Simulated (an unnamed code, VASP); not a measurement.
## Cross-check of GeCl2 between VASP and the unnamed code

One calculation is typed for both programs; each brings its own data sets. How far apart do they land? The cell is taken from a series of runs on this material, whose earlier steps may have relaxed, scaled, displaced or heated it; both programs get it as it stands.

Calculated with the unnamed code; plane waves, with VASP 6.6.1 beside it; PBE.

### Step 1. Starting point

The cell holds 3 atoms: 1 Ge and 2 Cl. Cell: a = 3.939 Å, b = 3.939 Å, c = 29.200 Å, α = 90.0°, β = 90.0°, γ = 120.0°. Vacuum lies along c.

### Step 2. The unnamed code: zone-centre phonons, PBE

The unnamed code runs on its PAW soft_1 files.

Second derivatives magnify differences that forces hide, and they need a tight electronic threshold.

Contents of input.yaml:

```yaml
crystal:
  lattice:
    - [3.9388706285, 0.0, 0.0]
    - [-1.9694353142, 3.4111620265, 0.0]
    - [0.0, 0.0, 29.2]
  atoms:
    - { symbol: Ge, position: [0.0, 0.0, 0.3424657534] }
    - { symbol: Cl, position: [0.3333333333, 0.6666666667, 0.3928477718] }
    - { symbol: Cl, position: [0.6666666667, 0.3333333333, 0.2920837351] }
  periodic: [true, true, false]
kpoints:
  mp_grid: { grid: [9, 9, 1] }
hamiltonian:
  xc: pbe
  pseudopotentials: { kind: paw, paw: { folder: soft_1 } }
scf:
  occupations: { method: fixed }
output:
  eigenvalues: true
phonons:
  method: dfpt
  qmesh: [3, 3, 1]
  temperatures: { t_max: 1000, t_step: 50 }
  qpath:
    path:
      - [0.0, 0.0, 0.0]
      - [0.5, 0.0, 0.0]
      - [0.33333333, 0.33333333, 0.0]
      - [0.0, 0.0, 0.0]
    npoints: 10
  isolated: true
  non_analytic_term:
    high_frequency_dielectric_tensor: [[1.8468, 0.0, 0.0], [0.0, 1.8468, 0.0], [0.0, 0.0, 1.1435]]
    born_effective_charges:
      - { species: Ge, tensor: [[4.2151, 0.0, 0.0], [0.0, 4.2151, 0.0], [0.0, 0.0, 0.4669]] }
      - { species: Cl, tensor: [[-2.1076, 0.0, 0.0], [0.0, -2.1076, 0.0], [0.0, 0.0, -0.2335]] }
      - { species: Cl, tensor: [[-2.1076, 0.0, 0.0], [0.0, -2.1076, 0.0], [0.0, 0.0, -0.2335]] }
    source: "zone-centre run at this cell"
```

On the command line:

```bash
> dft run input.yaml --threads 8 --pin off --max-ram 16384MiB --backend cpu --events-out ev --progress --plain --runs-dir out
```

Numbers of over 12 decimals in the logs are rounded to 6 here.

Log:

```text
Warning: phonons: the dynamical matrix that this run interpolates holds no multipole term above the dipole-dipole one, and a site of this crystal is no centre of inversion, so its interpolated transverse optical and acoustic branches and sound speeds can stay off near Gamma, and the density of states and the thermodynamics with them. What a run solves at a wave vector of phonons.qpoints, Gamma apart, where the deck admits one, is free of this, and under fd what a larger phonons.supercell samples
Warning: crystal.symmetry: narrowed to the stabiliser of the run's FFT grids — unitary ops 12 → 6. A phonons.method: dfpt run fills in the rows of the dynamical matrix that it does not solve by its symmetry operations, which is exact only for operations that map its FFT grids onto themselves: filled in by any other, the frequencies could depend on the order in which like atoms are typed, or, by more than the grids' own error, on where the crystal sits among the grids' points. Excluded: 6 operations. The run can therefore solve more perturbations, solve them on more k-points, or both, and cost more. [rest of the remark cut]
Engine: dft, aarch64-unknown-linux-gnu
Pseudopotentials: kind: paw
Pseudopotential: Ge, paw, valence charge 14, recommended cutoff 420 eV (normal), soft_1/Ge.paw
Pseudopotential: Cl, paw, valence charge 7, recommended cutoff 420 eV (normal), soft_1/Cl.paw
Functional definition: PBE
  parameter kappa = 0.804
  parameter beta = 0.066725
  exchange = pbe_x(kappa = kappa, mu = beta*pi^2/3)
  correlation = pbe_c(beta = beta)
Crystal: 3 atoms, lattice volume = 392.335 Å³
Basis set: ecut = 420 eV, 7789 PW (Γ), exchange–correlation on 54×54×400 points (8 copies of the dense FFT grid, shifted against one another)
Bands: 18, of which v1, the nominal top of the filled ones, is band 14 counted from 1 (13 counted from 0)
Symmetry: 12 space group operations
k-points: 12 of 81 (irreducible under 6 space group operations, time reversal used)
Non-local potential: Ge, projectors of the file, l = 0: 2, l = 1: 2, l = 2: 3, l = 3: 1
Non-local potential: Cl, projectors of the file, l = 0: 2, l = 1: 2, l = 2: 1
PAW form: soft (Blöchl's): semilocal exchange-correlation on the pseudo side does not see the compensation charge
PAW one-centre angular grid: Ge, 590 points (default); XC on 64 Gauss nodes
PAW one-centre angular grid: Cl, 110 points (default); XC on 64 Gauss nodes
Initial density: superposition of atomic densities (neutral atoms: chi_scale 0, normalization atom)
Initial wavefunctions: pseudopotential atomic-orbital guess
Functional: x = pbe(κ = 0.804, μ = 0.219515), c = pbe(β = 0.066725)
SCF iter   1: F=—  HF=-6456.735860 eV  |F-HF|=—  |Δ(HF+E_count)|=         —  Δρ=1.33e-2  dr2=1.59e0  ethr=3.10e-3  ⟨swp⟩=6.3  Hψ=1185  notcnv=0  defer=19
preconditioner: auto → none  [insulator: Δε(μ)=3.143 eV  Ē_g=10.927 eV  n_scr=16 (ndim 8)  ℏωp=8.0 eV  f_vac=0.777  ε∞_Penn≈1.5]
SCF iter   2: F=—  HF=-6456.397204 eV  |F-HF|=—  |Δ(HF+E_count)|=   3.39e-1  Δρ=7.56e-3  dr2=4.02e-1  ethr=3.10e-3  ⟨swp⟩=4.2  Hψ=579  notcnv=0  defer=19
SCF iter   3: F=—  HF=-6456.293547 eV  |F-HF|=—  |Δ(HF+E_count)|=   1.04e-1  Δρ=2.75e-3  dr2=2.46e-2  ethr=1.43e-3  ⟨swp⟩=4.8  Hψ=561  notcnv=0  defer=21
SCF iter   4: F=—  HF=-6456.297212 eV  |F-HF|=—  |Δ(HF+E_count)|=   3.67e-3  Δρ=7.99e-4  dr2=1.58e-3  ethr=8.80e-5  ⟨swp⟩=3.8  Hψ=397  notcnv=0  defer=23
SCF iter   5: F=—  HF=-6456.297924 eV  |F-HF|=—  |Δ(HF+E_count)|=   7.12e-4  Δρ=1.36e-4  dr2=5.56e-5  ethr=5.65e-6  ⟨swp⟩=3.2  Hψ=483  notcnv=0  defer=23
SCF iter   6: F=—  HF=-6456.297957 eV  |F-HF|=—  |Δ(HF+E_count)|=   3.26e-5  Δρ=3.67e-5  dr2=3.00e-6  ethr=1.99e-7  ⟨swp⟩=2.2  Hψ=400  notcnv=0  defer=23
SCF iter   7: F=—  HF=-6456.297938 eV  |F-HF|=—  |Δ(HF+E_count)|=   1.87e-5  Δρ=1.03e-5  dr2=1.92e-7  ethr=1.07e-8  ⟨swp⟩=3.2  Hψ=474  notcnv=0  defer=21
SCF iter   8: F=—  HF=-6456.297938 eV  |F-HF|=—  |Δ(HF+E_count)|=   2.68e-7  Δρ=8.71e-7  dr2=2.44e-9  ethr=6.86e-10  ⟨swp⟩=2.6  Hψ=396  notcnv=0  defer=20
SCF iter   9: F=—  HF=-6456.297938 eV  |F-HF|=—  |Δ(HF+E_count)|=   1.52e-9  Δρ=1.89e-7  dr2=1.70e-10  ethr=8.71e-12  ⟨swp⟩=2.8  Hψ=430  notcnv=0  defer=20
SCF iter  10: F=—  HF=-6456.297938 eV  |F-HF|=—  |Δ(HF+E_count)|=  4.55e-11  Δρ=8.06e-8  dr2=5.38e-11  ethr=1.00e-12  ⟨swp⟩=3.1  Hψ=438  notcnv=0  defer=20
SCF iter  11: F=-6456.297938 eV  HF=-6456.297938 eV  |F-HF|=3.64e-12  |Δ(HF+E_count)|=  1.46e-11  Δρ=9.49e-9  dr2=2.59e-13  ethr=1.00e-12  ⟨swp⟩=20.9  Hψ=2139  notcnv=0
SCF 1 converged in 11 iterations: F = -6456.297938 eV  dr2 = 2.59e-13
  greatest PAW one-centre occupation: 0.999 electrons in one spin orbital (limit 2), on the Ge atom at site 0 (counted from 0), in its partial waves of l = 2
NSCF: frozen V_eff on 12 k-points
NSCF: frozen V_eff on 25 k-points
DFPT response loops at q = (0, 0, 0) (fractional): preconditioner auto → none (the input reference at scf.mixing.eps_inf says where Resta's filter doesn't serve); β = 0.50; Broyden in place of MSR1
NSCF: frozen V_eff on 90 k-points
DFPT response loops at q = (0, 0.333333, 0) (fractional): mixed as the last ones told, above
NSCF: frozen V_eff on 90 k-points
DFPT response loops at q = (0.333333, 0.333333, 0) (fractional): mixed as the last ones told, above
SCF converged after 11 iterations
Free energy (F): -6456.297938 eV
Harris-Foulkes:  -6456.297938 eV  (|F-HF|=3.64e-12)
Internal energy: -6456.297938 eV  (E = F + TS)
E sigma→0 (E₀):  -6456.297938 eV
Fermi energy:    -7.036514 eV
--- Per-component energies (eV) ---
  E_band       = -529.175811
  E_kinetic    = 393.516799
  E_local      = -34338.287240  (includes V_loc(G=0)·N_el)
  E_nonlocal   = 271.816628
  E_hartree    = 16859.411652
  E_xc         = -286.360532
  E_vxc        = -297.048715  (∫ρ·V_xc dr)
  E_paw        = -3320.715666  (= ΣΔE_a)
  E_vpaw       = -277.996848  (= ΣTr[D̂ρ^β])
  E_aug_tail   = 0.000239  (compensation charges beyond the density's cutoff)
  E_ewald      = 13964.320181
  E_smearing   = -0.000000  (= −TS)
  E_closure    = -0.000000  (closes the sum)
  Σ components = -6456.297938   (vs F -6456.297938, Δ=0.00e0)
--- Band table (eV; the first three rows and the last of 12) ---
  k-point 0: bands = [... 10 lower, -8.7256, -8.7256, -8.6816, -7.6798, -4.4175, -3.0004, -3.0004, -0.4790]
  k-point 1: bands = [... 10 lower, -8.8970, -8.6699, -8.6232, -7.3987, -4.0733, -3.0804, -2.8748, -0.2683]
  k-point 2: bands = [... 10 lower, -9.2708, -8.6572, -8.6069, -7.2024, -3.6617, -2.7658, -2.5957, 0.0771]
  k-point 11: bands = [... 10 lower, -10.0854, -8.7391, -8.7391, -7.0365, -2.3844, -2.3844, -2.0307, 1.6787]
--- Phonons (Γ-DFPT): 6 representative perturbations + reference (Σ response iterations 27) ---
  ASR residual: 1.687e-5 → 0.000e0 eV/Å²; symmetrization residual: 5.921e-6 eV/Å²
  The last average, over the group as it would stand without the narrowing to the FFT grids, took up to 2.862e-6 eV/Å² of the zone centre's force constants
  ASR residual per site (eV/Å²): 1.69e-5 1.21e-5 6.60e-6
  Γ frequencies (cm⁻¹): -28.49 -28.49 0.00 0.00 0.00 148.53 148.53 189.14 246.53
--- Phonons (arbitrary-q DFPT): 3 irreducible q on the 3×3×1 mesh ---
  q = [0.0000, 0.0000, 0.0000] (star 1, of the zone-centre solve; hermiticity 1.48e-6, symmetrization 7.71e-11, taken by the last average 3.57e-7): -28.49 -28.49 -0.00 -0.00 0.00 148.53 148.53 189.14 246.53
  q = [0.0000, 0.3333, 0.0000] (star 6, 9 solved perturbations on 45 of 81 k-point pairs; hermiticity 1.37e-6, symmetrization 5.03e-10, taken by the last average 1.72e-6): -69.28 -8.11 62.27 62.61 97.91 140.03 174.94 185.52 221.41
  q = [0.3333, 0.3333, 0.0000] (star 2, 6 solved perturbations in 192 linear systems a pass and spin channel, the states on 45 of 81 k-point pairs; hermiticity 1.49e-6, symmetrization 9.37e-7, taken by the last average 1.22e-6): -86.40 59.22 101.62 101.62 108.57 108.57 170.91 170.91 189.04
  sum rule: each row above includes the acoustic sum rule's correction from the zone centre's row sums; it moved no ω² by more than (0.31 cm⁻¹)²
  mesh force constants: q→R imaginary residual 0.00e0; ASR residual 1.687e-5 → 0.000e0 eV/Å²; symmetrization residual 3.109e-15 eV/Å²
  interpolated dispersion: 31 rows × 9 modes
  density of states and harmonic sums: on the 18×18×1 q-mesh, interpolated from the force constants of a 3×3×1 supercell (with the dipole–dipole term of supplied tensors)
  largest difference from the sums on the solved wave vectors: F 2.19e-1 eV, S 2.91e-4 and C_V 7.15e-5 eV/K
  zero-point energy: 0.060398 eV/cell   skipped modes (ω ≤ 0): 51, of them read as no rigid motion or as one in doubt: 48 (1.272e0 modes/cell left out, lowest -91.22 cm⁻¹)   left out of the sums: 1.42e-1 of the cell's modes: C_V's classical limit lies that fraction below 3 k_B per atom; for a crystal, a wire or a layer, F and S can be off by more, and a phonons.interpolated_qmesh denser along its periods is the remedy for the sampling
```

Elapsed: 75 s, on 8 threads of Arm Neoverse V2, shared host; peak memory 1.6 GiB.

[end of part 1 of 2]

[Lines on the potential files, build, host, timing and source positions are cut from VASP's logs without a mark.]

[Logs are printed without paths, hosts, clocks, repeated set-up lines and the standing remarks that a program may print on its own settings, such as how far it seeks lower states.]

[Hosts, paths, dates, database ids (printed as entryN), source tags and the programs' standing remarks are cut or masked in the printed files.]

[VASP runs that did not converge can be left out without a line of their own.]
